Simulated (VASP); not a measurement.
# BeTe (relaxed from the alpha-GeTe structure, space group F-43m): computed properties

Level of theory: r2SCAN meta-GGA, VASP's PBE PAW potentials (set 64) (plane waves; VASP).

- space group: F-43m (216)
- cell: a = 5.662 Å, b = 5.662 Å, c = 5.662 Å, α = 90.00°, β = 90.00°, γ = 90.00°
- volume per atom: 22.69 Å³/atom
- band gap (over mesh and band path): 2.37 eV
- smallest direct gap (over mesh and band path): 4.03 eV
- band-edge character: indirect, Γ to X (called F in the rhombohedral setting)
- density: 5.00 g/cm³

```xyz
2
Lattice="2.0019 1.1558 3.2684 -2.0019 1.1558 3.2684 0.0000 -2.3116 3.2684" Properties=species:S:1:pos:R:3 pbc="T T T"
Be     0.0000     0.0000     8.5797
Te     0.0000     0.0000     1.2253
```

Unless said otherwise, spin-orbit coupling is left out, though it shifts the bands of the heavy elements here.

The structure was generated: BeTe was put into the alpha-GeTe type (R3m), which need not be its known phase. It was relaxed first, which changed the volume by +30 %. The relaxed cell has space group F-43m. Symmetry was kept, so distortions that lower it aren't found.
